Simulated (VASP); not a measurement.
# B6N (P-6m2) in VASP: relaxation of cell and atoms with PBE

Aim: the relaxation of cell and atoms of B6N with PBE.

Everything below comes from runs of VASP 6.6.1. Logs are shortened: lines on timing, memory, paths and dates and some standing lists are left out, and cuts for length are marked.

### 1 The cell of the first run

The structure is hexagonal, space group P-6m2 (No. 187). The conventional cell has a = 3.626 Å, b = 3.626 Å, c = 5.167 Å, α = 90.00°, β = 90.00°, γ = 120.00°. Within 2.0 Å of B (site symmetry 3m) lie 4 B at 1.48 to 1.90 Å. B (site symmetry mm2) has 8 B at 1.48 to 1.96 Å within 2.0 Å. B (site symmetry -6m2) has 12 B at 1.81 to 2.30 Å within 2.4 Å. N (site symmetry -6m2) has 20 B at 2.58 to 3.16 Å within 3.4 Å.

The cell was generated, and may not be a known phase.

### 2 Relaxation of cell and atoms, PBE

Input file INCAR:

```
PREC     = Accurate       # precision mode
ENCUT    = 600            # plane-wave cutoff, eV
EDIFF    = 1E-7           # SCF threshold, eV
ISMEAR   = 0              # smearing method
SIGMA    = 0.2            # smearing width, eV
LREAL    = F              # projectors in reciprocal space
LASPH    = T              # aspherical terms in the spheres
NELM     = 120            # most SCF steps
ALGO     = Normal         # electronic algorithm
ISIF     = 3              # what is computed and relaxed
LWAVE    = F              # write WAVECAR
LCHARG   = F              # write CHGCAR
GGA      = PE             # functional
IBRION   = 2              # ionic algorithm
NSW      = 36             # ionic steps
EDIFFG   = -0.08          # ionic threshold
GGA_COMPAT= F            
NELMIN   = 4
```

Input file KPOINTS:

```
Automatic mesh
0
Gamma
  5 5 3
```

Input file POSCAR:

```
B6N
1.0
    3.6257746900      0.0000000000      0.0000000000
   -1.8128873400      3.1400129900      0.0000000000
    0.0000000000      0.0000000000      5.1667389800
B N
6 1
Direct
    0.0000000000      0.0000000000      0.8159151300
    0.0000000000      0.0000000000      0.1840848700
    0.8197612600      0.1802387400      0.0000000000
    0.8197612600      0.6395225200      0.0000000000
    0.3604774800      0.1802387400      0.0000000000
    0.3333333300      0.6666666700      0.0000000000
    0.3333333300      0.6666666700      0.5000000000
```

Potentials or basis: VASP PAW PBE potentials, release 64 (B, N).

On the command line:

```sh
cat potpaw_PBE.64/B/POTCAR potpaw_PBE.64/N/POTCAR > POTCAR
mpirun -np 1 vasp_std > vasp.out
```

OUTCAR:

```text
PREC = Accurate
   ENCUT = 600
   EDIFF = 1E-7
   ISMEAR = 0
   LREAL = F
   LASPH = T
   NELM = 120
   ISIF = 3
   GGA = PE
   IBRION = 2
   NSW = 36
   EDIFFG = -0.08
   NELMIN = 4

 ion  position               nearest neighbor table
   1  0.000  0.000  0.816-   3 1.48   4 1.48   5 1.48   2 1.90
   2  0.000  0.000  0.184-   3 1.48   4 1.48   5 1.48   1 1.90
   3  0.820  0.180  0.000-   1 1.48   2 1.48   4 1.67   5 1.67   6 1.81   6 1.81   4 1.96   5 1.96

   4  0.820  0.640  0.000-   1 1.48   2 1.48   3 1.67   5 1.67   6 1.81   6 1.81   3 1.96   5 1.96

   5  0.360  0.180  0.000-   1 1.48   2 1.48   3 1.67   4 1.67   6 1.81   6 1.81   3 1.96   4 1.96

   6  0.333  0.667  0.000-   5 1.81   4 1.81   3 1.81   3 1.81   5 1.81   4 1.81
   7  0.333  0.667  0.500-

  LATTYP: Found a hexagonal cell.
 ALAT       =     3.6257746900
 C/A-ratio  =     1.4250027709

  Lattice vectors:

 A1 = (   3.6257746900,   0.0000000000,   0.0000000000)
 A2 = (  -1.8128873400,   3.1400129900,   0.0000000000)
 A3 = (   0.0000000000,   0.0000000000,   5.1667389800)

Analysis of symmetry for initial positions (statically):
=====================================================================
 Subroutine PRICEL returns:
 Original cell was already a primitive cell.

 Routine SETGRP: Setting up the symmetry group for a
 hexagonal supercell.

 Subroutine GETGRP returns: Found 12 space group operations
 (whereof 12 operations were pure point group operations)
 out of a pool of 24 trial point group operations.

The static configuration has the point symmetry D_3h.

Analysis of symmetry for dynamics (positions and initial velocities):
=====================================================================
 Subroutine PRICEL returns:
 Original cell was already a primitive cell.

 Routine SETGRP: Setting up the symmetry group for a
 hexagonal supercell.

 Subroutine GETGRP returns: Found 12 space group operations
 (whereof 12 operations were pure point group operations)
 out of a pool of 24 trial point group operations.

The dynamic configuration has the point symmetry D_3h.

 Subroutine INISYM returns: Found 12 space group operations
 (whereof 12 operations are pure point group operations),
 and found     1 'primitive' translations

----------------------------------------------------------------------------------------

                                     Primitive cell

  volume of cell :      58.8232

  direct lattice vectors                    reciprocal lattice vectors
[... 110 lines left out ...]
   IVDW    =     0    specifies the selected vdW correction
   LEPSILON=     F    determine dielectric tensor
   LRPA    =     F    only Hartree local field effects (RPA)
 conjugate gradient relaxation of ions
 non-spin polarized calculation
 Gauss-broadening in eV      SIGMA  =   0.20
  energy-cutoff  :      600.00
  volume of cell :       58.82
 maximum number of plane-waves:      1982
 NGX is ok and might be reduce to    30
   NGX = 15   NGY = 15   NGZ = 21

--------------------------------------- Ionic step        1  -------------------------------------------

 number of electron      23.0000000 magnetization

 Free energy of the ion-electron system (eV)
  ---------------------------------------------------
  ext. energy  EPLUGINS =         0.00000000
  ---------------------------------------------------
  free energy    TOTEN  =       -31.21519683 eV

  energy without entropy =      -31.11598504  energy(sigma->0) =      -31.16559093

------------------------ aborting loop because EDIFF is reached ----------------------------------------

  FORCE on cell =-STRESS in cart. coord.  units (eV):
  Direction    XX          YY          ZZ          XY          YZ          ZX
  --------------------------------------------------------------------------------------
  -------------------------------------------------------------------------------------
  Total       17.7067067     17.7067067     16.5870179      0.0000000      0.0000000      0.0000000
  in kB      482.2803829    482.2803829    451.7832401      0.0000008      0.0000000      0.0000000
  external PRESSURE =     472.1146686 kB  Pullay stress =       0.0000000 kB
[... 28 lines left out ...]
--------------------------------------- Ionic step        2  -------------------------------------------

 number of electron      22.9999999 magnetization

 E-fermi :   1.9260     XC(G=0):  -9.5930

 val. band max:        1.7947252962   @ k =   0.2000   0.2000   0.3333
 cond. band min:       2.0367369946   @ k =   0.2000   0.2000   0.0000
 fundamental gap:      0.2420116984
 Fermi energy:         1.9260092715

 k-point     1 :       0.0000    0.0000    0.0000
  band No.  band energies     occupation
      1     -12.3146      2.00000
      2     -10.3198      2.00000
      3      -6.4617      2.00000
      4      -5.2760      2.00000
      5      -3.9125      2.00000
      6      -3.9125      2.00000
      7      -2.1465      2.00000
      8       0.2120      2.00000
      9       0.2120      2.00000
     10       0.5104      2.00000
     11       1.6806      1.91731
     12       1.7192      1.85642
     13       1.7192      1.85642
     14       2.5781      0.00000
[... 236 lines left out ...]
  FREE ENERGIE OF THE ION-ELECTRON SYSTEM (eV)
  ---------------------------------------------------
  free  energy   TOTEN  =       -34.5644293000 eV

  energy  without entropy=      -34.4949985073  energy(sigma->0) =      -34.52971390

[... ionic steps 4 to 16 ...]

--------------------------------------- Ionic step       17  -------------------------------------------

 number of electron      23.0000000 magnetization

------------------------ aborting loop because EDIFF is reached ----------------------------------------
[... 77 lines left out ...]
--------------------------------------- Ionic step       19  -------------------------------------------

 number of electron      23.0000000 magnetization

 Free energy of the ion-electron system (eV)
  ---------------------------------------------------
  ext. energy  EPLUGINS =         0.00000000
  ---------------------------------------------------
  free energy    TOTEN  =       -39.09401436 eV

  energy without entropy =      -39.03291086  energy(sigma->0) =      -39.06346261

 E-fermi :   5.8771     XC(G=0): -11.5414

 val. band max:        5.8737602079   @ k =   0.2000  -0.0000   0.0000
 cond. band min:       5.9152817517   @ k =   0.4000   0.2000   0.0000
 fundamental gap:      0.0415215438
 Fermi energy:         5.8771062965

 k-point     1 :       0.0000    0.0000    0.0000
  band No.  band energies     occupation
      1     -11.0443      2.00000
      2      -6.8803      2.00000
      3      -3.3706      2.00000
      4      -2.5153      2.00000
      5      -1.5693      2.00000
      6      -1.5693      2.00000
      7       0.6245      2.00000
      8       2.7322      2.00000
      9       2.7322      2.00000
     10       4.4101      2.00000
     11       4.7003      2.00000
     12       4.7003      2.00000
     13       5.4134      1.99896
     14       6.5588      0.00000
[... 195 lines left out ...]
  FREE ENERGIE OF THE ION-ELECTRON SYSTEM (eV)
  ---------------------------------------------------
  free  energy   TOTEN  =       -39.0940143579 eV

  energy  without entropy=      -39.0329108610  energy(sigma->0) =      -39.06346261

 reached required accuracy - stopping structural energy minimisation
```

OSZICAR:

```text
N       E                     dE             d eps       ncg     rms          rms(c)
DAV:   1     0.871656491369E+02    0.87166E+02   -0.12154E+04   300   0.152E+03
DAV:   2    -0.358480290190E+02   -0.12301E+03   -0.12137E+03   384   0.273E+02
DAV:   3    -0.428568088969E+02   -0.70088E+01   -0.69294E+01   406   0.616E+01
[... 243 lines left out ...]
DAV:   4    -0.390941487529E+02    0.31698E-03   -0.23674E-03   430   0.324E-01    0.870E-02
DAV:   5    -0.390940222173E+02    0.12654E-03   -0.63899E-04   384   0.159E-01    0.194E-02
DAV:   6    -0.390940148745E+02    0.73428E-05   -0.13830E-04   343   0.781E-02    0.105E-02
DAV:   7    -0.390940142672E+02    0.60726E-06   -0.15070E-05   343   0.286E-02    0.197E-03
DAV:   8    -0.390940143579E+02   -0.90619E-07   -0.56867E-07   349   0.666E-03
  19 F= -.39094014E+02 E0= -.39063463E+02  d E =-.564974E-01
```

Wall time 5.6 min (1 thread of Intel Xeon 8481C, shared host); peak memory 0.18 GiB.

What came out:

```
Free energy                           : -39.0940 eV
Relaxed volume                        : 7.62 Å³/atom
Relaxed cell                          : a = 3.742 Å, b = 3.742 Å, c = 4.398 Å, α = 90.00°, β = 90.00°, γ = 120.00°
Space group after relaxing (to 0.1 Å) : P-6m2 (No. 187)
Pressure after relaxing               : -0.1 GPa
Largest force after relaxing          : 0.034 eV/Å
Band gap on the k mesh                : zero (an odd number of electrons rules out a gap without spin polarisation)
```

Forces on the atoms (eV/Å):
```
B    0.000  0.000 -0.034
B    0.000  0.000  0.034
B   -0.009  0.005  0.000
B    0.000 -0.011  0.000
B    0.009  0.005  0.000
B    0.000  0.000  0.000
N    0.000  0.000  0.000
```

Final structure:
```xyz
7
Lattice="3.7418 0.0000 0.0000 -1.8709 3.2405 0.0000 0.0000 0.0000 4.3980" Properties=species:S:1:pos:R:3 pbc="T T T"
B     0.0000    0.0000    3.0005
B     0.0000    0.0000    1.3975
B     2.7567    0.5687    0.0000
B     1.8709    2.1030    0.0000
B     0.9851    0.5687    0.0000
B     0.0000    2.1603    0.0000
N     0.0000    2.1603    2.1990
```

Caveat: the k points lie up to 0.48 Å⁻¹ apart in the final cell, too coarse for converged energies and pressures of a metal; the highest band is partly filled, so the run has too few bands; an odd number of electrons without spin polarisation forces a metal; a magnetic or distorted state may lie lower; the relaxation stopped at a loose force limit of 0.08 eV/Å, so its end isn't a converged minimum.

The gap in the log of VASP goes by the Fermi energy; the results here count the filled bands.